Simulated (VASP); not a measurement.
These are PBE GGA, VASP's PBE PAW potentials (set 64) (plane waves; VASP) values and carry that method's errors.

Gaps are without spin-orbit coupling.

The volume per atom is 14.16 Å³/atom, the band gap (over mesh and band path) is 3.64 eV and the smallest direct gap (over mesh and band path) comes out as 4.02 eV.

**Question.** Which relaxed crystal gives these values?
(A) CaO, Fm-3m (225)
(B) Mg3Sb2, P-3m1 (164)
(C) CdTe, F-43m (216)
(D) AlAs, F-43m (216)

**Answer.** A, CaO, Fm-3m (225)
